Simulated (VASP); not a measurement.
# Si (a cell with a defect) in VASP: further runs, part 2 of 2

VASP 6.6.1. The steps go on from the part before.

## Step 3: Single point, PBE+D3(BJ)

Contents of INCAR:

```
ALGO = Normal
EDIFF = 1E-6
ENCUT = 520
GGA = PE
ISIF = 2
ISMEAR = -1
IVDW = 12
LASPH = T
LCHARG = F
LREAL = Auto
LWAVE = F
NBANDS = 48
NELM = 80
PREC = Accurate
SIGMA = 0.05
```

Contents of KPOINTS:

```
k-points
0
Gamma
  2 2 2
```

Contents of POSCAR:

```
Si
1.0
    0.0000000000      5.4300000000      5.4300000000
    5.4300000000      0.0000000000      5.4300000000
    5.4300000000      5.4300000000      0.0000000000
Si
17
Direct
   -0.0047511971      0.0165066298     -0.0069580110
    0.1162947514      0.1236448435      0.1359041436
   -0.0159363720      0.0039188766      0.5076400552
    0.1105483425      0.1593404236      0.6196501842
   -0.0047795580      0.4946885820     -0.0069228361
    0.1499604052      0.6494158379      0.0506965009
    0.0225477901      0.5220070902      0.4329361878
    0.1104446593      0.6099781768      0.6197004604
    0.4873445672     -0.0131924494      0.0385482505
    0.6241997238      0.1236534991      0.1358969613
    0.5044293738      0.0039146409      0.5076374770
    0.6121368324      0.1116101289      0.6641631676
    0.5170488950      0.4947013812     -0.0069371087
    0.6241810313      0.6157580110      0.1359147330
    0.5044391344      0.4835343462      0.5076435543
    0.6599017495      0.6100194291      0.6196802026
    0.2961376611      0.7955240331      0.6121899632
```

Potentials or basis: VASP PAW PBE potentials, release 64 (Si).

Launch:

```sh
$ cat potpaw_PBE.64/Si/POTCAR > POTCAR
$ mpirun -np 1 vasp_std > vasp.out
```

OUTCAR:

```text
EDIFF = 1E-6
   ENCUT = 520
   GGA = PE
   ISIF = 2
   ISMEAR = -1
   IVDW = 12
   LASPH = T
   LREAL = Auto
   NELM = 80
   PREC = Accurate
 IVDW          = 12

 ion  position               nearest neighbor table
   1  0.995  0.017  0.993-   2 2.33  10 2.33   6 2.34   4 2.34
   2  0.116  0.124  0.136-   5 2.33   1 2.33   3 2.33   9 2.33
   3  0.984  0.004  0.508-   2 2.33  12 2.34  17 2.40   4 2.48   8 2.48
   4  0.111  0.159  0.620-   7 2.32   1 2.34  17 2.44  11 2.48   3 2.48
   5  0.995  0.495  0.993-  14 2.33   2 2.33   6 2.34   8 2.34
   6  0.150  0.649  0.051-   1 2.34  13 2.34   5 2.34   7 2.40  17 2.75
   7  0.023  0.522  0.433-   8 2.32  16 2.32   4 2.32   6 2.40
   8  0.110  0.610  0.620-   7 2.32   5 2.34  17 2.44   3 2.48  15 2.48
   9  0.487  0.987  0.039-  14 2.33   2 2.33  10 2.33  12 2.35
  10  0.624  0.124  0.136-  13 2.33   1 2.33  11 2.33   9 2.33
  11  0.504  0.004  0.508-  10 2.33  12 2.34  17 2.40   4 2.48  16 2.48
  12  0.612  0.112  0.664-  15 2.34   3 2.34  11 2.34   9 2.35
  13  0.517  0.495  0.993-  14 2.33  10 2.33   6 2.34  16 2.34
  14  0.624  0.616  0.136-   5 2.33  13 2.33  15 2.33   9 2.33
  15  0.504  0.484  0.508-  14 2.33  12 2.34  17 2.40  16 2.48   8 2.48
  16  0.660  0.610  0.620-   7 2.32  13 2.34  17 2.44  11 2.48  15 2.48
  17  0.296  0.796  0.612-  15 2.40   3 2.40  11 2.40   8 2.44  16 2.44   4 2.44   6 2.75

  LATTYP: Found a face centered cubic cell.
 ALAT       =    10.8600000000

  Lattice vectors:

 A1 = (   0.0000000000,   5.4300000000,   5.4300000000)
 A2 = (   5.4300000000,   0.0000000000,   5.4300000000)
 A3 = (   5.4300000000,   5.4300000000,   0.0000000000)

Analysis of symmetry for initial positions (statically):
=====================================================================
 Subroutine PRICEL returns:
 Original cell was already a primitive cell.

 Routine SETGRP: Setting up the symmetry group for a
 face centered cubic supercell.

 Subroutine GETGRP returns: Found  1 space group operations
 (whereof  1 operations were pure point group operations)
 out of a pool of 48 trial point group operations.
[... 153 lines left out ...]
   GGA     = PE    functional components
   LHFCALC =     F    Hartree Fock is set to
   AEXX    =    0.0000 exact exchange contribution
   IVDW    =    12    specifies the selected vdW correction
   LEPSILON=     F    determine dielectric tensor
   LRPA    =     F    only Hartree local field effects (RPA)
 non-spin polarized calculation
  energy-cutoff  :      520.00
  volume of cell :      320.21
 maximum number of plane-waves:      8646
 NGX is ok and might be reduce to    60
   NGX = 29   NGY = 29   NGZ = 29

 number of electron      68.0000000 magnetization

 Free energy of the ion-electron system (eV)
  ---------------------------------------------------
  ext. energy  EPLUGINS =         0.00000000
  ---------------------------------------------------
  free energy    TOTEN  =       -87.72855640 eV

  energy without entropy =      -87.67952269  energy(sigma->0) =      -87.70403955

 E-fermi :   6.7374     XC(G=0):  -9.6945

 val. band max:        6.7355544404   @ k =   0.0000   0.0000   0.0000
 cond. band min:       6.9954076335   @ k =   0.5000   0.5000   0.5000
 fundamental gap:      0.2598531930
 Fermi energy:         6.7374036085

 k-point     1 :       0.0000    0.0000    0.0000
  band No.  band energies     occupation
      1      -6.2265      2.00000
      2      -3.8694      2.00000
      3      -3.6162      2.00000
      4      -3.6160      2.00000
      5      -3.3848      2.00000
      6      -2.6267      2.00000
[... 381 lines left out ...]
     45      10.3009      0.00000
     46      10.4375      0.00000
 [bands above 46 left out]

------------------------ aborting loop because EDIFF is reached ----------------------------------------

 Edisp (eV)   -5.64698

 E8    (eV) :    -2.3362

  FORCE on cell =-STRESS in cart. coord.  units (eV):
  Direction    XX          YY          ZZ          XY          YZ          ZX
  --------------------------------------------------------------------------------------
  -------------------------------------------------------------------------------------
  Total       3.12106     3.11292     3.11214    -0.96365     0.96401     0.96352
  in kB      15.61647    15.57577    15.57185    -4.82172     4.82350     4.82105
  external pressure =       15.59 kB  Pullay stress =        0.00 kB

 VOLUME and BASIS-vectors are now :
 -----------------------------------------------------------------------------
  energy-cutoff  :      520.00
  volume of cell :      320.21
      direct lattice vectors                 reciprocal lattice vectors
     0.000000000  5.430000000  5.430000000    -0.092081031  0.092081031  0.092081031
     5.430000000  0.000000000  5.430000000     0.092081031 -0.092081031  0.092081031
     5.430000000  5.430000000  0.000000000     0.092081031  0.092081031 -0.092081031

 POSITION                                       TOTAL-FORCE (eV/Angst)
 -----------------------------------------------------------------------------------
      5.48185     10.79642      5.49383         0.006888      0.000103     -0.000312
      1.40935      1.36944      1.30287        -0.002383      0.006687      0.001483
      2.77776      8.09995      5.36474        -0.008718      0.021129      0.008345
      4.22992      3.96498      1.46550         0.013478     -0.007840      0.007379
      8.07857     10.79646      8.09021         0.000595     -0.000218     -0.008620
      3.80161      1.08957      4.34061        -0.022077     -0.023675      0.023944
[... 9 lines left out ...]
      6.67727      6.94813      6.89567        -0.008001      0.012581      0.006850
      7.64389      4.93222      5.92772         0.053635      0.052301     -0.050880
 -----------------------------------------------------------------------------------
    total drift:                                0.006624      0.002291     -0.002986

  FREE ENERGIE OF THE ION-ELECTRON SYSTEM (eV)
  ---------------------------------------------------
  free  energy   TOTEN  =       -93.3755399218 eV

  energy  without entropy=      -93.3265062134  energy(sigma->0) =      -93.35102307
```

OSZICAR:

```text
N       E                     dE             d eps       ncg     rms          rms(c)
DAV:   1     0.163702418841E+03    0.16370E+03   -0.26101E+04   768   0.117E+03
DAV:   2    -0.742628230703E+02   -0.23797E+03   -0.22523E+03   928   0.171E+02
DAV:   3    -0.889897814405E+02   -0.14727E+02   -0.14326E+02   992   0.374E+01
DAV:   4    -0.893070078287E+02   -0.31723E+00   -0.31618E+00   944   0.673E+00
DAV:   5    -0.893148167243E+02   -0.78089E-02   -0.78048E-02   976   0.100E+00    0.145E+01
DAV:   6    -0.881566639060E+02    0.11582E+01   -0.10310E+00   904   0.313E+00    0.879E+00
DAV:   7    -0.877178499156E+02    0.43881E+00   -0.10663E+00   912   0.310E+00    0.128E+00
DAV:   8    -0.877264283127E+02   -0.85784E-02   -0.62891E-02   920   0.882E-01    0.465E-01
DAV:   9    -0.877272863866E+02   -0.85807E-03   -0.63692E-03   896   0.277E-01    0.225E-01
DAV:  10    -0.877283015973E+02   -0.10152E-02   -0.15595E-03   912   0.138E-01    0.101E-01
DAV:  11    -0.877285290417E+02   -0.22744E-03   -0.28239E-04   896   0.632E-02    0.299E-02
DAV:  12    -0.877285525016E+02   -0.23460E-04   -0.35165E-05   928   0.220E-02    0.818E-03
DAV:  13    -0.877285560402E+02   -0.35385E-05   -0.59262E-06   920   0.886E-03    0.396E-03
DAV:  14    -0.877285564004E+02   -0.36021E-06   -0.56718E-07   584   0.287E-03
   1 F= -.93375540E+02 E0= -.93351023E+02  d E =-.490337E-01
```

stdout:

```text
POSCAR found type information on POSCAR Si
 POSCAR found :  1 types and      17 ions
 scaLAPACK will be used
 LDA part: xc-table for (Slater+PW92), standard interpolation
 POSCAR, INCAR and KPOINTS ok, starting setup
 FFT: planning ... GRIDC
 FFT: planning ... GRID_SOFT
 FFT: planning ... GRID
 WAVECAR not read
 entering main loop
```

It took 2.2 min on 1 thread of Intel Xeon 6975P-C (Granite Rapids), shared host; peak memory 0.46 GiB.

Results:

* Free energy: -93.3755 eV
* Pressure: 1.6 GPa
* Largest force: 0.091 eV/Å
* Dispersion energy per atom: -0.332 eV

Forces on the atoms (eV/Å):
```
Si   0.007  0.000  0.000
Si  -0.002  0.007  0.001
Si  -0.009  0.021  0.008
Si   0.013 -0.008  0.007
Si   0.001  0.000 -0.009
Si  -0.022 -0.024  0.024
Si  -0.009 -0.011  0.011
Si  -0.008 -0.007 -0.013
Si  -0.017 -0.016  0.016
Si  -0.002 -0.002 -0.007
Si  -0.009 -0.009 -0.021
Si  -0.016 -0.016  0.016
Si   0.000  0.009  0.001
Si   0.007 -0.002  0.001
Si   0.020 -0.008  0.008
Si  -0.008  0.013  0.007
Si   0.054  0.052 -0.051
```

Levels at points of the mesh, in eV from the Fermi level:
```
           k point  band 32  band 33  band 34  band 35  band 36  band 37
(0.00, 0.00, 0.00)    -0.66    -0.66    -0.46     0.00     0.00     0.31
(0.50, 0.00, 0.00)    -1.32    -0.84    -0.18     0.26     0.71     0.97
(0.00, 0.50, 0.00)    -1.32    -0.84    -0.18     0.26     0.71     0.97
(0.00, 0.00, 0.50)    -1.25    -1.25    -0.15     0.43     0.43     1.26
(0.50, 0.50, 0.50)    -1.32    -0.84    -0.18     0.26     0.71     0.97
(0.50, 0.50, 0.00)    -1.68    -0.62    -0.04     0.47     1.40     1.53
(0.00, 0.50, 0.50)    -1.68    -0.62    -0.04     0.47     1.40     1.53
(0.50, 0.00, 0.50)    -1.68    -0.62    -0.04     0.47     1.40     1.53
```

Caveat: the k points lie up to 0.50 Å⁻¹ apart.

## Step 4: Single point, PBE+D3(BJ)

Contents of INCAR:

```
SYSTEM = Si
ALGO = Normal ; EDIFF = 1E-6
ENCUT = 520 ; GGA = PE
ISIF = 2 ; ISMEAR = -1
IVDW = 12 ; LASPH = .TRUE.
LCHARG = .FALSE. ; LREAL = Auto
LWAVE = .FALSE. ; NBANDS = 48
NELM = 60 ; PREC = Accurate
SIGMA = 0.05
```

Contents of KPOINTS:

```
k-points
0
G
  2 2 2
  0 0 0
```

Contents of POSCAR:

```
Si
1.0
    0.0000000000      5.4300000000      5.4300000000
    5.4300000000      0.0000000000      5.4300000000
    5.4300000000      5.4300000000      0.0000000000
Si
17
Direct
    0.0000354512      0.0101034070     -0.0103348987
    0.1144779006      0.1282552486      0.1286731123
   -0.0215628913      0.0075127993      0.5061888582
    0.1193894107      0.1430527624      0.6180232965
    0.0000524862      0.4998688766     -0.0103267035
    0.1367364641      0.6365920810      0.0897900552
    0.0120302947      0.5118431860      0.4639407919
    0.1193824125      0.6192091160      0.6180142726
    0.4860879374     -0.0140964088      0.0417673112
    0.6284353591      0.1282627993      0.1286681400
    0.5077181400      0.0075385820      0.5061803867
    0.6105278085      0.1103607735      0.6684558011
    0.5102548803      0.4998677716     -0.0103346225
    0.6284358195      0.6142919890      0.1286702578
    0.5076855433      0.4782702578      0.5061897790
    0.6432380295      0.6192139042      0.6180157459
    0.3511512891      0.8509872007      0.4466035912
```

Launch:

```sh
$ cat potpaw_PBE.64/Si/POTCAR > POTCAR
$ mpirun -np 1 vasp_std > vasp.out
```

It took 1.9 min on 1 thread of Intel Xeon 6975P-C (Granite Rapids), shared host; peak memory 0.46 GiB.

The run converged. Its results:

* Free energy: -93.4650 eV
* Pressure: 2.0 GPa
* Largest force: 0.525 eV/Å
* Band gap on the k mesh: zero (band 34 reaches 6.87 eV, above the bottom of band 35 at 6.77 eV)
* Dispersion energy per atom: -0.332 eV

Forces on the atoms (eV/Å):
```
Si   0.007  0.023 -0.023
Si   0.004  0.007 -0.003
Si   0.010  0.039 -0.011
Si  -0.017  0.036 -0.036
Si   0.023  0.023 -0.007
Si   0.076  0.078 -0.079
Si   0.070  0.069 -0.069
Si   0.037  0.037  0.016
Si  -0.019 -0.018  0.018
Si   0.004  0.004 -0.007
Si   0.010  0.011 -0.038
Si  -0.009 -0.009  0.009
Si   0.024  0.007 -0.023
Si   0.007  0.003 -0.003
Si   0.039  0.010 -0.010
Si   0.037 -0.017 -0.036
Si  -0.304 -0.304  0.303
```

Stress tensor (GPa, compression positive):
```
 1.96 -0.42  0.42
-0.42  1.96  0.42
 0.42  0.42  1.96
```

Levels at points of the mesh, in eV from the Fermi level:
| k point | band 31 | band 32 | band 33 | band 34 | band 35 | band 36 | band 37 | band 38 |
| --- | --- | --- | --- | --- | --- | --- | --- | --- |
| (0.00, 0.00, 0.00) | -0.94 | -0.73 | -0.73 | -0.45 | -0.08 | -0.08 | 0.14 | 0.14 |
| (0.50, 0.00, 0.00) | -1.43 | -1.41 | -1.15 | -0.18 | 0.21 | 0.81 | 0.86 | 0.93 |
| (0.00, 0.50, 0.00) | -1.43 | -1.41 | -1.15 | -0.18 | 0.21 | 0.81 | 0.86 | 0.93 |
| (0.00, 0.00, 0.50) | -1.51 | -1.34 | -1.34 | -0.28 | 0.42 | 0.42 | 1.13 | 1.13 |
| (0.50, 0.50, 0.50) | -1.43 | -1.41 | -1.15 | -0.18 | 0.21 | 0.81 | 0.86 | 0.93 |
| (0.50, 0.50, 0.00) | -1.96 | -1.80 | -0.86 | 0.02 | 0.52 | 1.20 | 1.29 | 1.30 |
| (0.00, 0.50, 0.50) | -1.96 | -1.80 | -0.86 | 0.02 | 0.52 | 1.20 | 1.29 | 1.30 |
| (0.50, 0.00, 0.50) | -1.96 | -1.80 | -0.86 | 0.02 | 0.52 | 1.20 | 1.29 | 1.30 |

Caveat: the k points lie up to 0.50 Å⁻¹ apart.

## Step 5: Single point, PBE+D3(BJ)

Contents of INCAR:

```
ALGO = Normal
EDIFF = 1E-6
ENCUT = 520
GGA = PE
ISIF = 2
ISMEAR = -1
IVDW = 12
LASPH = T
LCHARG = T
LELF = T
LREAL = Auto
LVHAR = T
LWAVE = F
NBANDS = 48
NELM = 100
PREC = Accurate
SIGMA = 0.05
```

Contents of KPOINTS:

```
k-points
0
Gamma
  2 2 2
```

Contents of POSCAR:

```
Si
1.0
    0.0000000000      5.4300000000      5.4300000000
    5.4300000000      0.0000000000      5.4300000000
    5.4300000000      5.4300000000      0.0000000000
Si
17
Direct
   -0.0026827808      0.0097888582     -0.0042054328
    0.1161048803      0.1244956722      0.1342363720
   -0.0163290976      0.0052589319      0.5052913444
    0.1173303867      0.1450436464      0.6204655617
   -0.0027627072      0.4964417127     -0.0041266114
    0.1401541436      0.6392627993      0.0806324125
    0.0151748619      0.5141094843      0.4557829650
    0.1169586556      0.6166002762      0.6205682320
    0.4906943831     -0.0100838858      0.0288717311
    0.6253707182      0.1245073665      0.1341981584
    0.5059588398      0.0052087477      0.5052669429
    0.6154905157      0.1148802026      0.6542231123
    0.5106398711      0.4964663904     -0.0041520258
    0.6253027624      0.6153187845      0.1342699816
    0.5059313076      0.4830572744      0.5053101289
    0.6461024862      0.6165813076      0.6205444751
    0.2747621547      0.7735023020      0.6771056169
```

Launch:

```sh
$ cat potpaw_PBE.64/Si/POTCAR > POTCAR
$ mpirun -np 1 vasp_std > vasp.out
```

It took 2.6 min on 1 thread of Intel Xeon 6975P-C (Granite Rapids), shared host; peak memory 0.47 GiB.

Results (log left out):

```
Free energy                : -93.4646 eV
Pressure                   : 2.1 GPa
Largest force              : 0.501 eV/Å
Band gap on the k mesh     : zero (band 34 reaches 6.86 eV, above the bottom of band 35 at 6.78 eV)
Dispersion energy per atom : -0.332 eV
```

Forces in eV/Å, atoms in the order of the input:
```
Si   0.109  0.022 -0.023
Si  -0.080 -0.008  0.079
Si  -0.046  0.048  0.048
Si  -0.064 -0.133  0.133
Si   0.024  0.022 -0.111
Si   0.106  0.105 -0.105
Si   0.023  0.021 -0.022
Si  -0.138 -0.133  0.063
Si  -0.043 -0.042  0.043
Si  -0.079 -0.079  0.009
Si  -0.047 -0.049 -0.048
Si   0.016  0.017 -0.016
Si   0.023  0.112 -0.022
Si  -0.010 -0.079  0.079
Si   0.048 -0.047  0.046
Si  -0.137 -0.065  0.132
Si   0.295  0.288 -0.285
```

Stress tensor (GPa, compression positive):
```
 2.08 -0.29  0.29
-0.29  2.07  0.29
 0.29  0.29  2.07
```

Levels at points of the mesh, in eV from the Fermi level:
```tsv
k point	band 31	band 32	band 33	band 34	band 35	band 36	band 37	band 38
(0.00, 0.00, 0.00)	-0.93	-0.73	-0.73	-0.46	-0.06	-0.06	0.15	0.15
(0.50, 0.00, 0.00)	-1.41	-1.41	-1.15	-0.19	0.21	0.82	0.87	0.94
(0.00, 0.50, 0.00)	-1.41	-1.41	-1.15	-0.18	0.21	0.82	0.87	0.94
(0.00, 0.00, 0.50)	-1.52	-1.33	-1.33	-0.28	0.44	0.45	1.13	1.13
(0.50, 0.50, 0.50)	-1.41	-1.41	-1.15	-0.19	0.21	0.82	0.87	0.94
(0.50, 0.50, 0.00)	-1.94	-1.80	-0.85	0.01	0.53	1.19	1.28	1.30
(0.00, 0.50, 0.50)	-1.94	-1.80	-0.86	0.01	0.53	1.19	1.28	1.30
(0.50, 0.00, 0.50)	-1.94	-1.80	-0.85	0.01	0.53	1.19	1.28	1.30
```

Caveat: the k points lie up to 0.50 Å⁻¹ apart.
